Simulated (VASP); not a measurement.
Set up this calculation in VASP 6.6.1, as the native input.

- Task: single point
- Functional: PBEsol
- Potentials or basis: VASP PAW PBE potentials, release 64 (Ge_d)
- Cutoff: 520 eV
- k mesh: 1 × 1 × 1
- Occupations: fermi-dirac, width 0.05 eV
- Spin: no spin polarisation
- Dipole correction: no
- Further INCAR settings: LREAL = Auto; ALGO = Normal; EDIFF = 1e-06; NBANDS = 486

The structure of Ge lies in POSCAR:

```
Ge
1.0
   11.3511840000      0.0000000000      0.0000000000
    0.0000000000     11.3511840000      0.0000000000
    0.0000000000      0.0000000000     11.3511840000
Ge
64
Direct
    0.0000000000      0.0000000000      0.0000000000
    0.0000000000      0.0000000000      0.5000000000
    0.0000000000      0.5000000000      0.0000000000
    0.0000000000      0.5000000000      0.5000000000
    0.5000000000      0.0000000000      0.0000000000
    0.5000000000      0.0000000000      0.5000000000
    0.5000000000      0.5000000000      0.0000000000
    0.5000000000      0.5000000000      0.5000000000
    0.1250000000      0.1250000000      0.1250000000
    0.1250000000      0.1250000000      0.6250000000
    0.1250000000      0.6250000000      0.1250000000
    0.1250000000      0.6250000000      0.6250000000
    0.6250000000      0.1250000000      0.1250000000
    0.6250000000      0.1250000000      0.6250000000
    0.6250000000      0.6250000000      0.1250000000
    0.6250000000      0.6250000000      0.6250000000
    0.2500000000      0.2500000000      0.0000000000
    0.2500000000      0.2500000000      0.5000000000
    0.2500000000      0.7500000000      0.0000000000
    0.2500000000      0.7500000000      0.5000000000
    0.7500000000      0.2500000000      0.0000000000
    0.7500000000      0.2500000000      0.5000000000
    0.7500000000      0.7500000000      0.0000000000
    0.7500000000      0.7500000000      0.5000000000
    0.3750000000      0.3750000000      0.1250000000
    0.3750000000      0.3750000000      0.6250000000
    0.3750000000      0.8750000000      0.1250000000
    0.3750000000      0.8750000000      0.6250000000
    0.8750000000      0.3750000000      0.1250000000
    0.8750000000      0.3750000000      0.6250000000
    0.8750000000      0.8750000000      0.1250000000
    0.8750000000      0.8750000000      0.6250000000
    0.2500000000      0.0000000000      0.2500000000
    0.2500000000      0.0000000000      0.7500000000
    0.2500000000      0.5000000000      0.2500000000
    0.2500000000      0.5000000000      0.7500000000
    0.7500000000      0.0000000000      0.2500000000
    0.7500000000      0.0000000000      0.7500000000
    0.7500000000      0.5000000000      0.2500000000
    0.7500000000      0.5000000000      0.7500000000
    0.3750000000      0.1250000000      0.3750000000
    0.3750000000      0.1250000000      0.8750000000
    0.3750000000      0.6250000000      0.3750000000
    0.3750000000      0.6250000000      0.8750000000
    0.8750000000      0.1250000000      0.3750000000
    0.8750000000      0.1250000000      0.8750000000
    0.8750000000      0.6250000000      0.3750000000
    0.8750000000      0.6250000000      0.8750000000
    0.0000000000      0.2500000000      0.2500000000
    0.0000000000      0.2500000000      0.7500000000
    0.0000000000      0.7500000000      0.2500000000
    0.0000000000      0.7500000000      0.7500000000
    0.5000000000      0.2500000000      0.2500000000
    0.5000000000      0.2500000000      0.7500000000
    0.5000000000      0.7500000000      0.2500000000
    0.5000000000      0.7500000000      0.7500000000
    0.1250000000      0.3750000000      0.3750000000
    0.1250000000      0.3750000000      0.8750000000
    0.1250000000      0.8750000000      0.3750000000
    0.1250000000      0.8750000000      0.8750000000
    0.6250000000      0.3750000000      0.3750000000
    0.6250000000      0.3750000000      0.8750000000
    0.6250000000      0.8750000000      0.3750000000
    0.6250000000      0.8750000000      0.8750000000
```

These files were run (other wordings do the same):

INCAR

```
SYSTEM = Ge
PREC     = Accurate       ! precision mode
ENCUT    = 520            ! plane-wave cutoff, eV
EDIFF    = 1E-6           ! SCF threshold, eV
ISMEAR   = -1             ! smearing method
SIGMA    = 0.05           ! smearing width, eV
LREAL    = Auto         
LASPH    = .True.         ! aspherical terms in the spheres
NELM     = 100            ! most SCF steps
ALGO     = Normal         ! electronic algorithm
ISIF     = 2              ! what is computed and relaxed
LWAVE    = .False.        ! write WAVECAR
LCHARG   = .False.        ! write CHGCAR
GGA      = PS             ! functional
NBANDS   = 486            ! bands
LUSENCCL = .False.
```

KPOINTS

```
regular mesh
0
Gamma
  1 1 1
  0 0 0
```

Potentials or basis: VASP PAW PBE potentials, release 64 (Ge_d).

Launch:

```sh
$ cat potpaw_PBE.64/Ge_d/POTCAR > POTCAR
$ mpirun -np 1 vasp_gam > vasp.out
```

It gave:

| Item | Value |
| --- | --- |
| Pressure | 1.9 GPa |
| Band gap on the k mesh | zero (filled and empty bands touch) |

Caveat: the k points lie up to 0.55 Å⁻¹ apart; semilocal functionals underestimate gaps, and a narrow one can read as zero; the PAW data sets were made with another functional, which shifts forces and pressure a little.

Wall time 2.9 min on 1 × NVIDIA H100 80GB with 1 thread of Intel(R) Xeon(R) Platinum 8481C CPU @ 2.70GHz (Sapphire Rapids), on a shared host, peak memory 1.7 GiB.
